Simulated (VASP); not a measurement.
# CoS (P-6m2) in VASP: further runs

Runs on CoS. Level: LDA. Tasks: relaxation of cell and atoms.

Program: VASP 6.6.1. These are calculated values, not measurements. Logs are shortened: lines on timing, memory, paths and dates and some standing lists are left out, and cuts for length are marked.

**1. The structure**

It takes space group P-6m2 (No. 187, hexagonal). The conventional cell has a = 3.456 Å, b = 3.456 Å, c = 3.372 Å, α = 90.00°, β = 90.00°, γ = 120.00°. Co (site symmetry -6m2) is surrounded by 6 S at 2.61 Å. S (site symmetry -6m2) has 6 Co at 2.61 Å as nearest neighbours.

Measurements of this composition are mostly on another form, of space group No. 194.

**2. Relaxation of cell and atoms, LDA, collinear spin, ferromagnetic start, target pressure 2 GPa, at which the enthalpy is minimised**

Contents of INCAR:

```
SYSTEM = CoS
ALGO = Fast
EDIFF = 1E-7
EDIFFG = -0.005
ENCUT = 600
IBRION = 2
ISIF = 3
ISMEAR = -1
ISPIN = 2
LASPH = .TRUE.
LCHARG = .FALSE.
LMAXMIX = 4
LORBIT = 11
LREAL = .FALSE.
LWAVE = .FALSE.
MAGMOM = 2 0
NELM = 120
NSW = 60
PREC = Accurate
PSTRESS = 20
SIGMA = 0.05
```

Contents of KPOINTS:

```
k-points
0
G
  7 7 6
  0 0 0
```

Contents of POSCAR:

```
CoS
1.0
    3.4555228400      0.0000000000      0.0000000000
   -1.7277614200      2.9925705600      0.0000000000
    0.0000000000      0.0000000000      3.3724190900
Co S
1 1
Direct
    0.0000000000      0.0000000000      0.0000000000
    0.6666666667      0.3333333333      0.5000000000
```

Potentials or basis: VASP PAW LDA potentials, release 64 (Co, S).

Launch:

```bash
> cat potpaw_LDA.64/Co/POTCAR potpaw_LDA.64/S/POTCAR > POTCAR
> mpirun -np 1 vasp_std > vasp.out
```

OUTCAR:

```text
SYSTEM = CoS
   EDIFF = 1E-7
   EDIFFG = -0.005
   ENCUT = 600
   IBRION = 2
   ISIF = 3
   ISMEAR = -1
   ISPIN = 2
   LASPH = .TRUE.
   LORBIT = 11
   LREAL = .FALSE.
   NELM = 120
   NSW = 60
   PREC = Accurate
   PSTRESS = 20

 ion  position               nearest neighbor table
   1  0.000  0.000  0.000-   2 2.61   2 2.61   2 2.61   2 2.61   2 2.61   2 2.61
   2  0.667  0.333  0.500-   1 2.61   1 2.61   1 2.61   1 2.61   1 2.61   1 2.61

  LATTYP: Found a hexagonal cell.
 ALAT       =     3.4555228400
 C/A-ratio  =     0.9759504556

  Lattice vectors:

 A1 = (   3.4555228400,   0.0000000000,   0.0000000000)
 A2 = (  -1.7277614200,   2.9925705600,   0.0000000000)
 A3 = (   0.0000000000,   0.0000000000,   3.3724190900)

Analysis of symmetry for initial positions (statically):
=====================================================================
 Subroutine PRICEL returns:
 Original cell was already a primitive cell.

 Routine SETGRP: Setting up the symmetry group for a
 hexagonal supercell.

 Subroutine GETGRP returns: Found 12 space group operations
 (whereof 12 operations were pure point group operations)
 out of a pool of 24 trial point group operations.

The static configuration has the point symmetry D_3h.

Analysis of symmetry for dynamics (positions and initial velocities):
=====================================================================
 Subroutine PRICEL returns:
 Original cell was already a primitive cell.

 Routine SETGRP: Setting up the symmetry group for a
 hexagonal supercell.

 Subroutine GETGRP returns: Found 12 space group operations
 (whereof 12 operations were pure point group operations)
 out of a pool of 24 trial point group operations.

The dynamic configuration has the point symmetry D_3h.

Analysis of structural, dynamic, and magnetic symmetry:
=====================================================================
 Subroutine PRICEL returns:
 Original cell was already a primitive cell.

 Routine SETGRP: Setting up the symmetry group for a
 hexagonal supercell.

 Subroutine GETGRP returns: Found 12 space group operations
 (whereof 12 operations were pure point group operations)
 out of a pool of 24 trial point group operations.

The overall configuration has the point symmetry D_3h.

 Subroutine INISYM returns: Found 12 space group operations
 (whereof 12 operations are pure point group operations),
 and found     1 'primitive' translations

----------------------------------------------------------------------------------------

                                     Primitive cell

  volume of cell :      34.8738

  direct lattice vectors                    reciprocal lattice vectors
     3.455522840  0.000000000  0.000000000     0.289391807  0.167080438  0.000000000
    -1.727761420  2.992570560  0.000000000     0.000000000  0.334160876  0.000000000
     0.000000000  0.000000000  3.372419090     0.000000000  0.000000000  0.296523052

  length of vectors
     3.455522840  3.455522838  3.372419090     0.334160876  0.334160876  0.296523052

  position of ions in fractional coordinates (direct lattice)
     0.000000000  0.000000000  0.000000000
     0.666666667  0.333333333  0.500000000

  ion indices of the primitive-cell ions
   primitive index   ion index
                 1           1
                 2           2

----------------------------------------------------------------------------------------

 KPOINTS: k-points

Automatic generation of k-mesh.
 Grid dimensions read from file:
 generate k-points for:    7    7    6

 Generating k-lattice:

  Cartesian coordinates                     Fractional coordinates (reciprocal lattice)
     0.041341687  0.023868634  0.000000000     0.142857143  0.000000000  0.000000000
     0.000000000  0.047737268  0.000000000     0.000000000  0.142857143  0.000000000
     0.000000000  0.000000000  0.049420509     0.000000000  0.000000000  0.166666667

  Length of vectors
     0.047737268  0.047737268  0.049420509

  Shift w.r.t. Gamma in fractional coordinates (k-lattice)
     0.000000000  0.000000000  0.000000000

 Subroutine IBZKPT returns following result:
 ===========================================

 Found     32 irreducible k-points:

 Following reciprocal coordinates:
            Coordinates               Weight
  0.000000  0.000000  0.000000      1.000000
  0.142857 -0.000000  0.000000      6.000000
  0.285714 -0.000000  0.000000      6.000000
  0.428571 -0.000000  0.000000      6.000000
  0.142857  0.142857  0.000000      6.000000
  0.285714  0.142857  0.000000     12.000000
[... 16 lines left out ...]
  0.428571  0.142857  0.333333     12.000000
  0.285714  0.285714  0.333333     12.000000
 [... further k-points ...]
   k-points           NKPTS =     32   k-points in BZ     NKDIM =     32   number of bands    NBANDS=     12
   number of dos      NEDOS =    301   number of ions     NIONS =      2
   total plane-waves  NPLWV =  21952
   dimension x,y,z NGX =    28 NGY =   28 NGZ =   28
   dimension x,y,z NGXF=    56 NGYF=   56 NGZF=   56
   ions per type =               1   1
   NGX,Y,Z   is equivalent  to a cutoff of  13.47, 13.47, 13.80 a.u.
   NGXF,Y,Z  is equivalent  to a cutoff of  26.94, 26.94, 27.61 a.u.
 SYSTEM =  CoS
   PREC   = accura    normal or accurate (medium, high low for compatibility)
   ISTART =      0    job   : 0-new  1-cont  2-samecut
   ICHARG =      2    charge: 1-file 2-atom 10-const
   ISPIN  =      2    spin polarized calculation?
   LNONCOLLINEAR =      F non collinear calculations
   LSORBIT =      F    spin-orbit coupling
   LASPH  =      T    aspherical Exc in radial PAW
   ENCUT  =  600.0 eV  44.10 Ry    6.64 a.u.   6.90  6.90  6.74*2*pi/ulx,y,z
   NELM   =    120;   NELMIN=  2; NELMDL= -5     # of ELM steps
   EDIFF  = 0.1E-06   stopping-criterion for ELM
   LREAL  =      F    real-space projection
   EDIFFG = -.5E-02   stopping-criterion for IOM
   NSW    =     60    number of steps for IOM
   IBRION =      2    ionic relax: 0-MD 1-quasi-New 2-CG
   NFREE  =      1    steps in history (QN), initial steepest desc. (CG)
   ISIF   =      3    stress and relaxation
   ISYM   =      2    0-nonsym 1-usesym 2-fastsym
   POTIM  = 0.5000    time-step for ionic-motion
   TEBEG  =    0.0;   TEEND  =   0.0 temperature during run
   PSTRESS=   20.0 pullay stress
   NELECT =      15.0000    total number of electrons
   NUPDOWN=      -1.0000    fix difference up-down
   EMIN   =  10.00;   EMAX   =-10.00  energy-range for DOS
   EFERMI =   0.00;   METHOD = LEGACY
   ISMEAR =    -1;   SIGMA  =   0.05  broadening in eV -4-tet -1-fermi 0-gaus
   EFERMI_NEDOS =   21; number of points for ismear=-14 and -15
   IALGO  =     68    algorithm
   IMIX   =      4    mixing-type and parameters
     AMIX     =   0.40;   BMIX     =  1.00
     AMIX_MAG =   1.60;   BMIX_MAG =  1.00
  volume/ion in A,a.u.               =      17.44       117.67
  Fermi-wavevector in a.u.,A,eV,Ry     =   1.235773  2.335272 20.777930  1.527135
  Thomas-Fermi vector in A             =   2.370409
   LORBIT       =     11    0 simple, 1 ext, 2 COOP (PROOUT), +10 PAW based schemes
   GGA     = CA    functional components
   LHFCALC =     F    Hartree Fock is set to
   AEXX    =    0.0000 exact exchange contribution
   IVDW    =     0    specifies the selected vdW correction
   LEPSILON=     F    determine dielectric tensor
   LRPA    =     F    only Hartree local field effects (RPA)
 conjugate gradient relaxation of ions
 spin polarized calculation
 RMM-DIIS sequential band-by-band and
  energy-cutoff  :      600.00
  volume of cell :       34.87
 maximum number of plane-waves:      1177
 NGX is ok and might be reduce to    28
   NGX = 13   NGY = 13   NGZ = 13

--------------------------------------- Ionic step        1  -------------------------------------------

 number of electron      15.0000002 magnetization       2.0136424

 Free energy of the ion-electron system (eV)
  ---------------------------------------------------
  ext. energy  EPLUGINS =         0.00000000
  ---------------------------------------------------
  free energy    TOTEN  =       -11.76563849 eV

  energy without entropy =      -11.71986539  energy(sigma->0) =      -11.74275194

 E-fermi :   5.5061     XC(G=0): -10.8948

 val. band max:        5.5059531290   @ k =   0.4286   0.1429   0.1667
 cond. band min:       5.5067624511   @ k =   0.1429   0.1429   0.5000
 fundamental gap:      0.0008093221
 Fermi energy:         5.5061261021

 spin component 1

 k-point     1 :       0.0000    0.0000    0.0000
  band No.  band energies     occupation
      1      -8.4829      1.00000
      2       2.6140      1.00000
      3       2.6140      1.00000
      4       2.8492      1.00000
      5       3.5180      1.00000
      6       3.5180      1.00000
      7       3.6288      1.00000
      8       5.6788      0.03064
      9       5.6788      0.03064
     10       7.2309      0.00000
     11      12.5790      0.00000
     12      13.4234      0.00000
[... 818 lines left out ...]
  energy  without entropy=      -13.1679895533  energy(sigma->0) =      -13.17694664

  enthalpy is  TOTEN    =       -12.8837922575 eV   P V=        0.3021114655

[... ionic steps 4 to 11 ...]

--------------------------------------- Ionic step       12  -------------------------------------------

 number of electron      14.9999999 magnetization       0.3197505

------------------------ aborting loop because EDIFF is reached ----------------------------------------
[... 71 lines left out ...]
--------------------------------------- Ionic step       14  -------------------------------------------

 number of electron      14.9999998 magnetization       0.3211810

 Free energy of the ion-electron system (eV)
  ---------------------------------------------------
  ext. energy  EPLUGINS =         0.00000000
  ---------------------------------------------------
  free energy    TOTEN  =       -13.19245695 eV

  energy without entropy =      -13.17393186  energy(sigma->0) =      -13.18319441

 E-fermi :  10.9577     XC(G=0): -12.8683

 val. band max:       10.9540142350   @ k =   0.2857  -0.0000   0.0000
 cond. band min:      10.9639330752   @ k =   0.2857   0.2857   0.5000
 fundamental gap:      0.0099188402
 Fermi energy:        10.9576671332

 spin component 1

 k-point     1 :       0.0000    0.0000    0.0000
  band No.  band energies     occupation
      1      -6.2783      1.00000
      2       6.8141      1.00000
      3       6.8141      1.00000
      4       7.4595      1.00000
      5       9.2633      1.00000
      6       9.3719      1.00000
      7       9.3719      1.00000
      8      12.2324      0.00000
      9      12.2324      0.00000
     10      15.8827      0.00000
     11      18.3641      0.00000
     12      18.7543      0.00000
[... 742 lines left out ...]
  energy  without entropy=      -13.1739318578  energy(sigma->0) =      -13.18319441

  enthalpy is  TOTEN    =       -12.8999010237 eV   P V=        0.2925559306

 reached required accuracy - stopping structural energy minimisation

 total charge

# of ion       s       p       d       tot
------------------------------------------
    1        0.388   0.521   7.569   8.478
    2        1.355   2.304   0.000   3.660
--------------------------------------------------
tot          1.743   2.825   7.569  12.138

 magnetization (x)

# of ion       s       p       d       tot
------------------------------------------
    1        0.004   0.005   0.278   0.287
    2        0.016   0.008   0.000   0.023
--------------------------------------------------
tot          0.019   0.013   0.278   0.310
```

Run time: 3.2 min. Hardware: 1 thread of AMD EPYC 9R45 (Zen 5), shared host; peak memory 0.15 GiB.

What came out:

```
Free energy                                            : -13.1925 eV
Relaxed volume                                         : 11.72 Å³/atom
Relaxed cell                                           : a = 3.088 Å, b = 3.088 Å, c = 2.837 Å, α = 90.00°, β = 90.00°, γ = 120.00°
Space group after relaxing (to 0.05 Å)                 : P-6m2 (No. 187)
Energy change on relaxing (the enthalpy is what falls) : -713.4 meV/atom
Ionic steps                                            : 14
Pressure after relaxing                                : 2.0 GPa
Band gap on the k mesh                                 : none (metal or under the smearing width)
Net moment                                             : 0.32 μB per cell
Site moments                                           : Co +0.29; S +0.02 μB
Valence electrons inside the program's atomic spheres  : Co 8.48; S 3.66
```

Step by step:
```tsv
step	energy change (eV)	largest force (eV/Å)	pressure (GPa)	volume (Å³)
1	0.0000	0.0000	-24.89	34.87
2	-1.0150	0.0000	20.85	22.06
3	-1.4203	0.0000	-3.94	24.20
4	-1.4277	0.0000	0.36	23.63
5	-1.4265	0.0000	1.78	23.43
6	-1.4232	0.0000	3.41	23.23
7	-1.4278	0.0000	0.88	23.57
8	-1.4266	0.0000	1.80	23.43
9	-1.4263	0.0000	1.99	23.41
10	-1.4264	0.0000	2.09	23.41
11	-1.4265	0.0000	2.04	23.42
12	-1.4265	0.0000	1.99	23.43
13	-1.4267	0.0000	1.99	23.43
14	-1.4268	0.0000	2.01	23.44
```

Final structure:
```yaml
crystal:
  lattice:
    - [3.08839, 0.00000, 0.00000]
    - [-1.54419, 2.67462, 0.00000]
    - [0.00000, 0.00000, 2.83723]
  atoms:
    - { symbol: Co, position: [0.00000, 0.00000, 0.00000] }
    - { symbol: S, position: [0.66667, 0.33333, 0.50000] }
```

Levels at points of the mesh, in eV from the Fermi level:
Spin up:
| k point | band 5 | band 6 | band 7 | band 8 | band 9 | band 10 | band 11 | band 12 |
| --- | --- | --- | --- | --- | --- | --- | --- | --- |
| (0.00, 0.00, 0.00) | -1.69 | -1.59 | -1.59 | 1.27 | 1.27 | 4.93 | 7.41 | 7.80 |
| (0.00, 0.00, 0.50) | -2.26 | -2.26 | -0.56 | 1.02 | 1.02 | 7.79 | 9.50 | 11.74 |
Spin down:
| k point | band 5 | band 6 | band 7 | band 8 | band 9 | band 10 |
| --- | --- | --- | --- | --- | --- | --- |
| (0.00, 0.00, 0.00) | -1.67 | -1.27 | -1.27 | 1.42 | 1.42 | 4.97 |
| (0.00, 0.00, 0.50) | -2.05 | -2.05 | -0.35 | 1.15 | 1.15 | 7.82 |

Caveat: the cell is relaxed towards a set pressure, so the enthalpy falls and the energy may rise; the volume moved by over 15 % at a fixed basis, so the end points are rough. With open d or f shells a metallic result of LDA can be an artefact of self-interaction; +U or a hybrid may open a gap.

[end of part 1 of 3]
